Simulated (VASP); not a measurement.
CaBrCl: relaxation of the atoms with PBE+D3(BJ)

CaBrCl, a slab with vacuum:

```xyz
3
Lattice="3.9730 0.0000 0.0000 -1.9865 3.4407 0.0000 0.0000 0.0000 32.0000" Properties=species:S:1:pos:R:3 pbc="T T T"
Ca    0.0000    0.0000   16.0825
Cl    0.0000    2.2938   17.4596
Br    1.9865    1.1469   14.4579
```

The cell was built by a generator and needn't be a form met in nature.

The cell isn't the ideal one: biaxial strain -0.040, atoms relaxed.

- Program: VASP 6.6.1
- Task: relaxation of the atoms
- Functional: PBE
- Dispersion: D3(BJ)
- Potentials or basis: VASP PAW PBE potentials, release 64 (Ca_sv, Cl, Br)
- Cutoff: 520 eV
- k mesh: 6 × 6 × 1
- Occupations: gaussian, width 0.02 eV
- Spin: no spin polarisation
- Dipole correction: yes
- Further INCAR settings: ALGO = Normal; EDIFF = 1e-07; IBRION = 2; EDIFFG = -0.01; NSW = 60

```json
{"Energy gained by relaxing": "12.1 meV/atom", "Ionic steps": "6", "Largest force after relaxing": "0.005 eV/Å", "Band gap on the k mesh": "4.75 eV, indirect (least direct gap 5.21 eV)", "Dispersion energy per atom": "-0.174 eV"}
```

Forces on the atoms (eV/Å):
```
Ca   0.000  0.000  0.001
Cl   0.000  0.000 -0.005
Br   0.000  0.000  0.004
```

The path:
```
step  energy change (eV)  largest force (eV/Å)  pressure (GPa)
   1              0.0000                0.4436            0.67
   2             -0.0161                0.3303            0.57
   3             -0.0362                0.0180            0.30
   4             -0.0362                0.0112            0.29
   5             -0.0362                0.0137            0.29
   6             -0.0362                0.0054            0.29
```

Final structure:
```
CELL_PARAMETERS angstrom
3.97301 0.00000 0.00000
-1.98651 3.44073 0.00000
0.00000 0.00000 32.00000
ATOMIC_POSITIONS crystal
Ca 0.00000 0.00000 0.50249
Cl 0.33333 0.66667 0.54831
Br 0.66667 0.33333 0.44921
```

Levels at points of the mesh, in eV from the valence-band top:
| k point | band 9 | band 10 | band 11 | band 12 | band 13 | band 14 | band 15 | band 16 |
| --- | --- | --- | --- | --- | --- | --- | --- | --- |
| (0.00, 0.00, 0.00) | -1.36 | -0.69 | 0.00 | 0.00 | 5.58 | 5.81 | 5.81 | 5.89 |
| (0.50, 0.00, 0.00) | -1.46 | -1.30 | -0.78 | -0.46 | 4.75 | 7.04 | 7.14 | 7.41 |

Wall time 14 min on 1 thread of AMD EPYC 7R43 64-Core Processor (Zen 3), on a shared host, peak memory 0.52 GiB.
